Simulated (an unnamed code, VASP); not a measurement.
**Hf2P2CO2 (Hf2CO2 MXene under blue phosphorene, AB) in two plane-wave programs**

Aim: how closely do two programs agree when they are given the same cell, functional and k mesh? The cell is taken from a series of runs on this material, whose earlier steps may have relaxed, scaled, displaced or heated it; both programs get it as it stands.

Method: plane waves, with VASP 6.6.1 beside it; PBE with D3(BJ), in the unnamed code.

## 1. Starting point

The cell holds 7 atoms: 2 O, 2 Hf, 1 C and 2 P. Its edges and angles: a = 3.259 Å, b = 3.259 Å, c = 26.818 Å, α = 90.0°, β = 90.0°, γ = 120.0°. Vacuum lies along c.

## 2. VASP: single point, PBE with D3(BJ)

With cell and atoms fixed, the geometry can't cause a difference; cores, projectors, grids and the points listed under the comparison can.

Lines of VASP's logs that name or quote its potential files are left out.

Contents of INCAR:

```
SYSTEM = Hf2P2CO2
PREC = Accurate
ENCUT = 520
EDIFF = 1E-06
NELM = 120
ISMEAR = -1
SIGMA = 0.02585
LREAL = .FALSE.
ALGO = Normal
GGA = PE
IVDW = 12
NBANDS = 30
LASPH = .TRUE.
LORBIT = 11
LWAVE = .FALSE.
LCHARG = .FALSE.
ISIF = 2
LDIPOL = .TRUE.
IDIPOL = 3
DIPOL = 0.5 0.5 0.481
LVHAR = .TRUE.
GGA_COMPAT = .FALSE.
EFERMI = MIDGAP
NELMDL = -8
KPAR = 2
```

Contents of POSCAR:

```
Hf2P2CO2
1.0
    3.2586689805      0.0000000000      0.0000000000
   -1.6293344902      2.8220901196      0.0000000000
    0.0000000000      0.0000000000     26.8177141987
O Hf C P
2 2 1 2
Direct
    0.3333333333      0.6666666667      0.3355990721
    0.6666666667      0.3333333333      0.5080808740
    0.6666666667      0.3333333333      0.3706396297
    0.3333333333      0.6666666667      0.4732331461
    0.0000000000      0.0000000000      0.4219361954
    0.0000000000      0.0000000000      0.6180748119
    0.6666666667      0.3333333333      0.6644009279
```

Contents of KPOINTS:

```
Automatic mesh
0
Gamma
18 18 1
0 0 0
```

Potentials, in the order of the species: O, Hf_pv, C and P (PBE family, release 64).

On the command line:

```console
> mpirun -np 2 vasp_std
```

Numbers of over 12 decimals in the logs are rounded to 6 here.

What it wrote:

```text
[banner, memory and clock lines left out]
running    2 mpi-ranks, on    1 nodes
 distrk:  each k-point on    1 cores,    2 groups
 distr:  one band on    1 cores,    1 groups

 POSCAR found type information on POSCAR O HfC P
 POSCAR found :  4 types and       7 ions
 LDA part: xc-table for (Slater+PW92), standard interpolation
 POSCAR, INCAR and KPOINTS ok, starting setup
 FFT: planning ... GRIDC
 FFT: planning ... GRID_SOFT
 FFT: planning ... GRID
 WAVECAR not read
 entering main loop
       N       E                     dE             d eps       ncg     rms          rms(c)
DAV:   1     0.301702795194E+03    0.30170E+03   -0.22437E+04  2612   0.128E+03
DAV:   2    -0.371185026117E+02   -0.33882E+03   -0.32897E+03  2908   0.301E+02
DAV:   3    -0.694785662955E+02   -0.32360E+02   -0.31986E+02  2632   0.874E+01
DAV:   4    -0.706082965227E+02   -0.11297E+01   -0.11251E+01  2994   0.170E+01
DAV:   5    -0.706373310388E+02   -0.29035E-01   -0.29021E-01  2918   0.256E+00
DAV:   6    -0.706381816255E+02   -0.85059E-03   -0.85050E-03  3130   0.448E-01
DAV:   7    -0.706382031074E+02   -0.21482E-04   -0.21481E-04  3054   0.654E-02
DAV:   8    -0.706382037318E+02   -0.62440E-06   -0.62434E-06  3066   0.112E-02    0.797E+01
DAV:   9    -0.616385112473E+02    0.89997E+01   -0.49180E+01  2534   0.314E+01    0.627E+01
DAV:  10    -0.618592059195E+02   -0.22069E+00   -0.93074E+00  2786   0.202E+01    0.122E+01
DAV:  11    -0.613419602926E+02    0.51725E+00   -0.34741E+00  2918   0.107E+01    0.317E+00
DAV:  12    -0.613600482721E+02   -0.18088E-01   -0.32977E-01  2672   0.294E+00    0.225E+00
DAV:  13    -0.613553769632E+02    0.46713E-02   -0.10800E-01  2728   0.188E+00    0.930E-01
DAV:  14    -0.613520251627E+02    0.33518E-02   -0.28168E-02  2770   0.982E-01    0.298E-01
[...]
DAV:  22    -0.613527138188E+02   -0.32790E-04   -0.57937E-06  2580   0.794E-03    0.722E-03
DAV:  23    -0.613527431706E+02   -0.29352E-04   -0.93927E-07  2004   0.460E-03    0.222E-03
DAV:  24    -0.613527827545E+02   -0.39584E-04   -0.23455E-06  2262   0.466E-03    0.294E-03
DAV:  25    -0.613528001880E+02   -0.17433E-04   -0.79577E-07  2024   0.263E-03    0.280E-03
DAV:  26    -0.613528107606E+02   -0.10573E-04   -0.68422E-07  2088   0.287E-03    0.153E-03
DAV:  27    -0.613528139089E+02   -0.31483E-05   -0.20119E-07  1830   0.165E-03    0.663E-04
DAV:  28    -0.613528152357E+02   -0.13268E-05   -0.62398E-08  1704   0.107E-03    0.687E-04
DAV:  29    -0.613528159357E+02   -0.69998E-06   -0.50912E-08  1698   0.790E-04
   1 F= -.62959230E+02 E0= -.62959230E+02  d E =-.115339E-09
```

OUTCAR, selected parts (step 2):

```text
ion  position               nearest neighbor table
   1  0.333  0.667  0.336-   3 2.10   3 2.10   3 2.10
   2  0.667  0.333  0.508-   4 2.10   4 2.10   4 2.10
   3  0.667  0.333  0.371-   1 2.10   1 2.10   1 2.10   5 2.33   5 2.33   5 2.33   4 3.33   4 3.33
                             4 3.33
   4  0.333  0.667  0.473-   2 2.10   2 2.10   2 2.10   5 2.33   5 2.33   5 2.33   3 3.33   3 3.33
                             3 3.33
   5  0.000  0.000  0.422-   3 2.33   3 2.33   3 2.33   4 2.33   4 2.33   4 2.33
   6  0.000  0.000  0.618-   7 2.25   7 2.25   7 2.25
   7  0.667  0.333  0.664-   6 2.25   6 2.25   6 2.25

  LATTYP: Found a hexagonal cell.
 ALAT       =     3.2586689805
 C/A-ratio  =     8.2296527690

 Subroutine GETGRP returns: Found  6 space group operations
 (whereof  6 operations were pure point group operations)

The static configuration has the point symmetry C_3v.

 Found     37 irreducible k-points:

   k-points           NKPTS =     37   k-points in BZ     NKDIM =     37   number of bands    NBANDS=     30

   dimension x,y,z NGX =    24 NGY =   24 NGZ =  200
   dimension x,y,z NGXF=    48 NGYF=   48 NGZF=  400

   ENCUT  =  520.0 eV  38.22 Ry    6.18 a.u.   6.06  6.06 49.86*2*pi/ulx,y,z

   NELECT =      46.0000    total number of electrons

 k-points in reciprocal lattice and weights: Automatic mesh
   0.00000000  0.00000000  0.00000000       0.003
   0.05555556 -0.00000000  0.00000000       0.019
   0.11111111 -0.00000000  0.00000000       0.019
   0.16666667 -0.00000000  0.00000000       0.019
   0.22222222 -0.00000000  0.00000000       0.019
   0.27777778 -0.00000000  0.00000000       0.019
   0.33333333 -0.00000000  0.00000000       0.019
   0.38888889 -0.00000000  0.00000000       0.019
   0.44444444 -0.00000000  0.00000000       0.019
[...]
0.33333333  0.27777778  0.00000000       0.037
   0.33333333  0.33333333  0.00000000       0.006

 dipolmoment           0.000000      0.000000      0.006182 electrons x Angstroem

 average (electrostatic) potential at core
       1 -76.6071       2 -76.6561       3 -43.2926       4 -43.3031       5 -54.1032
       6 -89.7712       7 -89.7712

 E-fermi :  -0.6566

 k-point     1 :       0.0000    0.0000    0.0000
  band No.  band energies     occupation
    ...
     19      -1.8366      2.00000
     20      -1.7644      2.00000
     21      -1.7644      2.00000
     22      -1.1355      2.00000
     23      -1.1355      2.00000
     24       1.1658      0.00000
     25       1.1658      0.00000
     26       1.4990      0.00000
     27       2.2630      0.00000
     28       2.2630      0.00000
    ...

 k-point     2 :       0.0556   -0.0000    0.0000
  band No.  band energies     occupation
    ...
     19      -2.2060      2.00000
     20      -1.8846      2.00000
     21      -1.8237      2.00000
     22      -1.4161      2.00000
     23      -1.2569      2.00000
     24       1.1700      0.00000
     25       1.3186      0.00000
     26       1.5436      0.00000
     27       2.1246      0.00000
     28       2.4154      0.00000
    ...

 k-point     3 :       0.1111   -0.0000    0.0000
  band No.  band energies     occupation
    ...
     19      -2.4783      2.00000
     20      -2.1876      2.00000
     21      -2.0949      2.00000
     22      -1.7447      2.00000
     23      -1.5315      2.00000
     24       0.9678      0.00000
     25       1.6715      0.00000
     26       1.7507      0.00000
     27       1.8014      0.00000
     28       2.7911      0.00000
    ...

 Edisp (eV)   -1.60641

  Total      -0.95677    -0.95677    -0.74654    -0.00000     0.00000     0.00000
  in kB      -6.21566    -6.21566    -4.84989    -0.00000     0.00000     0.00000
  external pressure =       -5.76 kB  Pullay stress =        0.00 kB

  energy-cutoff  :      520.00
  volume of cell :      246.62
      direct lattice vectors                 reciprocal lattice vectors
     3.258668980  0.000000000  0.000000000     0.306873759  0.177173647  0.000000000
    -1.629334490  2.822090120  0.000000000     0.000000000  0.354347295  0.000000000
     0.000000000  0.000000000 26.817714199     0.000000000  0.000000000  0.037288786

 POSITION                                       TOTAL-FORCE (eV/Angst)
 -----------------------------------------------------------------------------------
     -0.00000      1.88139      9.00000        -0.000000     -0.000000      0.174847
      1.62933      0.94070     13.62557        -0.000000     -0.000000     -0.172989
      1.62933      0.94070      9.93971         0.000000      0.000000     -0.086015
     -0.00000      1.88139     12.69103         0.000000      0.000000      0.082911
      0.00000      0.00000     11.31536         0.000000      0.000000      0.000330
      0.00000      0.00000     16.57535         0.000000      0.000000      0.090225
      1.62933      0.94070     17.81771         0.000000      0.000000     -0.089308
 -----------------------------------------------------------------------------------
    total drift:                               -0.000000     -0.000000      0.000016

  FREE ENERGIE OF THE ION-ELECTRON SYSTEM (eV)
  ---------------------------------------------------
  free  energy   TOTEN  =       -62.9592304730 eV

  energy  without entropy=      -62.9592304729  energy(sigma->0) =      -62.95923047

 vacuum level on the upper side and lower side of the slab         4.444         4.323

 total charge
# of ion       s       p       d       tot
------------------------------------------
    1        1.568   3.486   0.000   5.054
    2        1.570   3.487   0.000   5.057
    3        0.316   6.642   1.557   8.514
    4        0.316   6.643   1.560   8.520
    5        0.861   1.561   0.000   2.422
    6        1.096   1.362   0.000   2.458
    7        1.096   1.361   0.000   2.456
--------------------------------------------------
tot          6.823  24.542   3.117  34.481

[... 3 further parts left out ...]
```

## 3. The unnamed code: single point, PBE with D3(BJ)

The unnamed code runs on its default PAW (the set named soft_2) files.

The same cell, functional, mesh and smearing now go to the unnamed code, which takes its cutoff from its data sets.

Contents of input.yaml:

```yaml
crystal:
  lattice:
    - [3.2586689805, 0.0, 0.0]
    - [-1.6293344902, 2.8220901196, 0.0]
    - [0.0, 0.0, 26.8177141987]
  atoms:
    - { symbol: O, position: [0.3333333333, 0.6666666667, 0.3355990721] }
    - { symbol: Hf, position: [0.6666666667, 0.3333333333, 0.3706396297] }
    - { symbol: C, position: [0.0, 0.0, 0.4219361954] }
    - { symbol: Hf, position: [0.3333333333, 0.6666666667, 0.4732331461] }
    - { symbol: O, position: [0.6666666667, 0.3333333333, 0.508080874] }
    - { symbol: P, position: [0.0, 0.0, 0.6180748119] }
    - { symbol: P, position: [0.6666666667, 0.3333333333, 0.6644009279] }
kpoints:
  mp_grid: { grid: [18, 18, 1] }
  band_path:
    path: [[0, 0, 0], [0.5, 0, 0], [0.33333333, 0.33333333, 0], [0, 0, 0]]
    npoints: 16
hamiltonian:
  xc: pbe
  dispersion: d3bj
scf:
  occupations: { method: fermi_dirac, width: 0.02585 }
  convergence: { dr2_threshold: 1.0e-10 }
efield:
  axis: 3
  dipole_correction: true
  ramp_position: 0.97
  ramp_width: 0.06
  amplitude: 0
output:
  dos: { projected: true, e_range: [-6, 5] }
  write_potential: true
  write_density: true
  volumetric_format: npy
  elf: true
```

On the command line:

```console
> dft run input.yaml --threads 2 --pin off --max-ram 3072MiB --backend cpu --events-out ev --progress --plain --runs-dir out
```

What it wrote:

```text
Engine: dft, x86_64-unknown-linux-gnu
Pseudopotentials: kind: paw
Pseudopotential: O, paw, valence charge 6, recommended cutoff 420 eV (normal), O.paw
Pseudopotential: Hf, paw, valence charge 26, recommended cutoff 420 eV (normal), Hf.paw
Pseudopotential: C, paw, valence charge 4, recommended cutoff 420 eV (normal), C.paw
Pseudopotential: P, paw, valence charge 5, recommended cutoff 420 eV (normal), P.paw
Functional definition: PBE
  parameter kappa = 0.804
  parameter beta = 0.066725
  exchange = pbe_x(kappa = kappa, mu = beta*pi^2/3)
  correlation = pbe_c(beta = beta)
Crystal: 7 atoms, lattice volume = 246.623 Å³
Basis set: ecut = 420 eV, 4913 PW (Γ)
Bands: 47, of which v1, the nominal top of the filled ones, is band 39 counted from 1 (38 counted from 0)
Symmetry: 6 space group operations
Space group: P3m1 (ITA 156), of the structure as read, at distance tolerance 6.3e-5 Å
k-points: 37 of 324 (time reversal used)
Non-local potential: O, projectors of the file, l = 0: 2, l = 1: 2, l = 2: 1
Non-local potential: Hf, projectors of the file, l = 0: 3, l = 1: 2, l = 2: 2, l = 3: 3
Non-local potential: C, projectors of the file, l = 0: 2, l = 1: 2, l = 2: 1
Non-local potential: P, projectors of the file, l = 0: 2, l = 1: 2, l = 2: 2
PAW form: soft (Blöchl's): semilocal exchange-correlation on the pseudo side does not see the compensation charge
PAW one-centre angular grid: O, 110 points (default); XC on 64 Gauss nodes
PAW one-centre angular grid: Hf, 590 points (default); XC on 64 Gauss nodes
PAW one-centre angular grid: C, 110 points (default); XC on 64 Gauss nodes
PAW one-centre angular grid: P, 110 points (default); XC on 64 Gauss nodes
Initial density: superposition of atomic densities (neutral atoms: chi_scale 0, normalization atom), corrected by the library's trained network
Initial wavefunctions: pseudopotential atomic-orbital guess
Functional: x = pbe(κ = 0.804, μ = 0.219515), c = pbe(β = 0.066725)
SCF iter   1: F=—  HF=-34347.795728 eV  |F-HF|=—  |Δ(HF+E_count)|=         —  Δρ=3.29e-3  dr2=5.39e-2  ethr=1.77e-3  p=0.024 e·Å  D=1.75e-2 V/Å  ΔV_dip=-0.47 eV  dr2_dipole=1.23e-2  V_vac-E_F(+/−)=4.78/5.25 eV  ⟨swp⟩=9.7  Hψ=8608  notcnv=0  defer=2
efield: sawtooth ramp at fractional position 0.9700 (set: `efield.ramp_position`, or a place that a band, a saddle search or an elastic batch's reference lends), width 0.0600; the density the first Hamiltonian is built on has a dipole p = 0.024 e·Å; the dipole correction subtracts the counter field D = 1.75e-2 V/Å, which shifts the + side's vacuum level by -0.47 eV against the − side's; the planar-averaged density in the ramp window peaks in size at 7.2e-6 e/Å³
preconditioner: auto → Resta (q_TF=auto, 2.252 Å⁻¹)  ε∞=3.3  [insulator: Δε(μ)=0.984 eV  Ē_g=12.336 eV  σ=0.026 eV  W_gap=1.00  n_scr=36 (ndim 8)  ℏωp=18.6 eV  f_vac=0.565  D(μ)=0.00/eV (n_scr^D=0)  ε∞_Penn≈3.3  vacuum switching on, ρ_ref=1.1e-2 e/Å³]
SCF iter   2: F=—  HF=-34347.790565 eV  |F-HF|=—  |Δ(HF+E_count)|=   5.16e-3  Δρ=2.07e-3  dr2=1.58e-2  ethr=6.91e-5  p=-0.004 e·Å  D=-2.93e-3 V/Å  ΔV_dip=0.08 eV  dr2_dipole=1.25e-3  V_vac-E_F(+/−)=5.04/4.96 eV  ⟨swp⟩=3.4  Hψ=3110  notcnv=0  defer=101
SCF iter   3: F=—  HF=-34347.789072 eV  |F-HF|=—  |Δ(HF+E_count)|=   1.49e-3  Δρ=9.72e-4  dr2=3.45e-3  ethr=2.03e-5  p=0.003 e·Å  D=2.55e-3 V/Å  ΔV_dip=-0.07 eV  dr2_dipole=8.50e-4  V_vac-E_F(+/−)=4.96/5.02 eV  ⟨swp⟩=2.2  Hψ=2946  notcnv=0  defer=101
SCF iter   4: F=—  HF=-34347.788990 eV  |F-HF|=—  |Δ(HF+E_count)|=   8.16e-5  Δρ=5.69e-4  dr2=1.61e-3  ethr=4.43e-6  p=-0.003 e·Å  D=-1.88e-3 V/Å  ΔV_dip=0.05 eV  dr2_dipole=8.03e-6  V_vac-E_F(+/−)=5.01/4.96 eV  ⟨swp⟩=2.1  Hψ=2326  notcnv=0  defer=101
SCF iter   5: F=—  HF=-34347.788830 eV  |F-HF|=—  |Δ(HF+E_count)|=   1.60e-4  Δρ=1.50e-4  dr2=6.47e-5  ethr=2.06e-6  p=-0.005 e·Å  D=-3.51e-3 V/Å  ΔV_dip=0.09 eV  dr2_dipole=2.35e-6  V_vac-E_F(+/−)=5.03/4.94 eV  ⟨swp⟩=2.0  Hψ=2164  notcnv=0  defer=101
SCF iter   6: F=—  HF=-34347.788849 eV  |F-HF|=—  |Δ(HF+E_count)|=   1.94e-5  Δρ=6.98e-5  dr2=1.53e-5  ethr=8.30e-8  p=-0.006 e·Å  D=-4.13e-3 V/Å  ΔV_dip=0.11 eV  dr2_dipole=6.44e-7  V_vac-E_F(+/−)=5.04/4.93 eV  ⟨swp⟩=2.0  Hψ=2787  notcnv=0  defer=101
SCF iter   7: F=—  HF=-34347.788847 eV  |F-HF|=—  |Δ(HF+E_count)|=   2.16e-6  Δρ=2.17e-5  dr2=1.21e-6  ethr=1.96e-8  p=-0.006 e·Å  D=-4.62e-3 V/Å  ΔV_dip=0.12 eV  dr2_dipole=1.09e-7  V_vac-E_F(+/−)=5.05/4.92 eV  ⟨swp⟩=2.0  Hψ=3068  notcnv=0  defer=101
SCF iter   8: F=—  HF=-34347.788739 eV  |F-HF|=—  |Δ(HF+E_count)|=   1.08e-4  Δρ=1.01e-5  dr2=3.24e-7  ethr=1.56e-9  p=-0.006 e·Å  D=-4.75e-3 V/Å  ΔV_dip=0.13 eV  dr2_dipole=1.41e-9  V_vac-E_F(+/−)=5.05/4.92 eV  ⟨swp⟩=2.1  Hψ=3158  notcnv=0  defer=101
SCF iter   9: F=—  HF=-34347.788739 eV  |F-HF|=—  |Δ(HF+E_count)|=   4.36e-8  Δρ=3.28e-6  dr2=2.56e-8  ethr=4.16e-10  p=-0.007 e·Å  D=-4.77e-3 V/Å  ΔV_dip=0.13 eV  dr2_dipole=1.04e-9  V_vac-E_F(+/−)=5.05/4.92 eV  ⟨swp⟩=2.0  Hψ=2764  notcnv=0  defer=101
SCF iter  10: F=—  HF=-34347.788739 eV  |F-HF|=—  |Δ(HF+E_count)|=   1.93e-8  Δρ=1.70e-6  dr2=1.25e-8  ethr=3.29e-11  p=-0.007 e·Å  D=-4.79e-3 V/Å  ΔV_dip=0.13 eV  dr2_dipole=3.35e-10  V_vac-E_F(+/−)=5.05/4.92 eV  ⟨swp⟩=3.3  Hψ=3991  notcnv=0  defer=101
SCF iter  11: F=—  HF=-34347.788739 eV  |F-HF|=—  |Δ(HF+E_count)|=  3.49e-10  Δρ=6.40e-7  dr2=1.44e-9  ethr=1.60e-11  p=-0.007 e·Å  D=-4.79e-3 V/Å  ΔV_dip=0.13 eV  dr2_dipole=1.97e-10  V_vac-E_F(+/−)=5.05/4.92 eV  ⟨swp⟩=2.0  Hψ=3005  notcnv=0  defer=101
SCF iter  12: F=—  HF=-34347.788739 eV  |F-HF|=—  |Δ(HF+E_count)|=  1.16e-10  Δρ=2.47e-7  dr2=2.15e-10  ethr=1.84e-12  p=-0.007 e·Å  D=-4.80e-3 V/Å  ΔV_dip=0.13 eV  dr2_dipole=5.41e-13  V_vac-E_F(+/−)=5.05/4.92 eV  ⟨swp⟩=2.4  Hψ=2700  notcnv=0  defer=101
SCF iter  13: F=-34347.788739 eV  HF=-34347.788739 eV  |F-HF|=1.09e-10  |Δ(HF+E_count)|=  4.37e-11  Δρ=9.71e-8  dr2=5.97e-11  ethr=1.00e-12  p=-0.007 e·Å  D=-4.80e-3 V/Å  ΔV_dip=0.13 eV  dr2_dipole=1.64e-11  V_vac-E_F(+/−)=5.05/4.92 eV  ⟨swp⟩=11.3  Hψ=5956  notcnv=0
SCF 1 converged in 13 iterations: F = -34347.788739 eV  dr2 = 5.97e-11
  greatest PAW one-centre occupation: 0.999 electrons in one spin orbital (limit 2), on the Hf atom at site 1 (counted from 0), in its partial waves of l = 0
NSCF: frozen V_eff on 49 k-points
efield: sawtooth ramp at fractional position 0.9700 (kept from the solve that this one continues, or follows in the run), width 0.0600; the density the first Hamiltonian is built on has a dipole p = -0.007 e·Å; the dipole correction subtracts the counter field D = -4.80e-3 V/Å, which shifts the + side's vacuum level by +0.13 eV against the − side's; the planar-averaged density in the ramp window peaks in size at 8.1e-7 e/Å³
WARN: The output density's exchange-correlation potential varies sharply where the density is thin. Do not read a vacuum level from v_tot or v_xc, or from such a field of the output density. On a cell that repeats whose density bears no net charge and no dipole along the vacuum's axis use v_es (v_loc + v_h of the components); under efield.dipole_correction with no amplitude use v_es + v_field, which holds any externa [...]
SCF converged after 13 iterations
Free energy (F): -34347.788739 eV
Harris-Foulkes:  -34347.788739 eV  (|F-HF|=1.09e-10)
Internal energy: -34347.788739 eV  (E = F + TS)
E sigma→0 (E₀):  -34347.788739 eV
Fermi energy:    2.546554 eV
Dipole field:    D = -0.004801 V/Å  (p = -0.006544 e·Å, saw-weighted, corrected)
Work function:   Φ+ = 5.0513 eV   Φ− = 4.9225 eV
Levels:          The Fermi level and band energies are counted from a zero that moves with the ramp; work functions are not
--- Per-component energies (eV) ---
  E_band       = -993.243442
  E_kinetic    = 1422.250659
  E_local      = -142345.005876  (includes V_loc(G=0)·N_el)
  E_nonlocal   = -2295.898913
  E_hartree    = 70186.618958
  E_xc         = -918.565846
  E_vxc        = -901.610057  (∫ρ·V_xc dr)
  E_paw        = -15408.802702  (= ΣΔE_a)
  E_vpaw       = 2754.279195  (= ΣTr[D̂ρ^β])
  E_aug_tail   = 0.004906  (compensation charges beyond the density's cutoff)
  E_efield     = 0.000016  (sawtooth field / dipole correction)
  E_vefield    = -0.501772  (∫n·V_field dr)
  E_ewald      = 55013.216692
  E_disp       = -1.606633  (pairwise vdW)
  E_smearing   = -0.000000  (= −TS)
  E_closure    = -0.000000  (closes the sum)
  Σ components = -34347.788739   (vs F -34347.788739, Δ=0.00e0)
--- Band table (eV; the first three rows and the last of 37) ---
  k-point 0: bands = [... 35 lower, 1.3504, 1.3504, 2.0850, 2.0850, 4.3503, 4.3503, 4.7018, 5.3797, ... 4 higher]
  k-point 1: bands = [... 35 lower, 1.2303, 1.3500, 1.8005, 1.9601, 4.3583, 4.5050, 4.7438, 5.2376, ... 4 higher]
  k-point 2: bands = [... 35 lower, 0.9278, 1.1153, 1.4304, 1.6787, 4.1605, 4.8605, 4.8670, 4.9946, ... 4 higher]
  k-point 36: bands = [... 35 lower, -0.4117, -0.3673, -0.3116, -0.1918, 3.4848, 4.6857, 5.6914, 5.7002, ... 4 higher]
```

Wall time 81 s (2 threads of Intel Xeon at 2.50GHz (Skylake/Cascade Lake), shared host); peak memory 0.79 GiB.

## 4. Differences

Known differences besides the potentials themselves: the data sets hold 78 valence electrons in the unnamed code (on its default PAW (the set named soft_2) files) and 46 in VASP; the cutoff is 420 eV in the unnamed code and 520 eV in VASP. Total energies have different zeros and are not compared.

Compared:

| quantity | unnamed code | VASP | difference |
| --- | --- | --- | --- |
| gap on the k mesh (eV) | 0.948 | 0.984 | -0.037 |

A gap on the mesh is an upper bound, since the band edges may lie between its points; neither run holds spin-orbit coupling, which can move the band edges of a compound of Hf. Where the cell holds vacuum, a pressure given here is an average over it and none of the material.

## 5. Summary of results

- difference in gap on the k mesh (single point, PBE with D3(BJ)): -0.037 eV

In words: The difference in gap on the k mesh is -0.037 eV (single point, PBE with D3(BJ)), within the 0.08 eV picked in this series as the mark of a large difference. The data sets hold unlike numbers of valence electrons (78 in the unnamed code and 46 in VASP), so part of the differences may come from the potentials. Such differences can come from data sets, numerical settings and the points named under the comparisons, not from the functional's error against experiment.

[Lines on the potential files, build, host, timing and source positions are cut from VASP's logs without a mark.]

[Logs are printed without paths, hosts, clocks, repeated set-up lines and the standing remarks that a program may print on its own settings, such as how far it seeks lower states.]

[Hosts, paths, dates, database ids (printed as entryN), source tags and the programs' standing remarks are cut or masked in the printed files.]

[VASP runs that did not converge can be left out without a line of their own.]
